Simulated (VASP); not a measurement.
The input files of a VASP run:

**KPOINTS**
```
Automatic mesh
0
Gamma
6 6 6
0 0 0
```

### POSCAR
```
NiPt3
1
    0.0000000000     3.8550400000     0.0000000000
    3.8550400000     0.0000000000     0.0000000000
    0.0000000000     0.0000000000     3.8550400000
Ni Pt
1 3
Direct
  0.0000000000   0.0000000000   0.0000000000
  0.5000000000   0.0000000000   0.5000000000
  0.0000000000   0.5000000000   0.5000000000
  0.5000000000   0.5000000000   0.0000000000
```

### INCAR
```
SYSTEM = NiPt3
PREC = Accurate
ENCUT = 400
EDIFF = 1E-6
NELM = 100
ALGO = Normal
LREAL = .FALSE.
LASPH = .TRUE.
ISMEAR = 1
SIGMA = 0.1
GGA = PE
LMAXMIX = 6
ISPIN = 2
LORBIT = 10
LWAVE = .FALSE.
LCHARG = .FALSE.
ISIF = 2
```

POTCAR, in this order: Ni Pt (PBE.64 set). Program: vasp_std. The INCAR's line for the spin-polarised start is left out here.

Output

**standard output**
```
 -----------------------------------------------------------------------------
|                                                                             |
|     EEEEEEE  RRRRRR   RRRRRR   OOOOOOO  RRRRRR      ###     ###     ###     |
|     E        R     R  R     R  O     O  R     R     ###     ###     ###     |
|     E        R     R  R     R  O     O  R     R     ###     ###     ###     |
|     EEEEE    RRRRRR   RRRRRR   O     O  RRRRRR       #       #       #      |
|     E        R   R    R   R    O     O  R   R                               |
|     E        R    R   R    R   O     O  R    R      ###     ###     ###     |
|     EEEEEEE  R     R  R     R  OOOOOOO  R     R     ###     ###     ###     |
|                                                                             |
|     ERROR: the triple product of the basis vectors is negative exchange     |
|     two basis vectors                                                       |
|                                                                             |
|       ---->  I REFUSE TO CONTINUE WITH THIS SICK JOB ... BYE!!! <----       |
|                                                                             |
 -----------------------------------------------------------------------------
```

**Question.** Read the log: what went wrong, and how is it fixed?

**Answer.** The cause: the lattice vectors form a left-handed set. VASP stops with an error: ERROR: the triple product of the basis vectors is negative exchange two basis vectors ----> I REFUSE TO CONTINUE WITH THIS SICK JOB ... BYE!!! <---- To mend it, correct POSCAR.
### POSCAR
```
NiPt3
1
    3.8550400000     0.0000000000     0.0000000000
    0.0000000000     3.8550400000     0.0000000000
    0.0000000000     0.0000000000     3.8550400000
Ni Pt
1 3
Direct
  0.0000000000   0.0000000000   0.0000000000
  0.0000000000   0.5000000000   0.5000000000
  0.5000000000   0.0000000000   0.5000000000
  0.5000000000   0.5000000000   0.0000000000
```
The mended run (PBE GGA, plane waves, VASP's PBE PAW potentials (set 64)) converges, and its OSZICAR ends with
```
   1 F= -.24005656E+02 E0= -.24004524E+02  d E =-.339537E-02  mag=     0.8946
```

The structure comes from a computed database's NiPt3 entry (Pm-3m); how it stands against other phases isn't given here. The cell was not relaxed at this level.
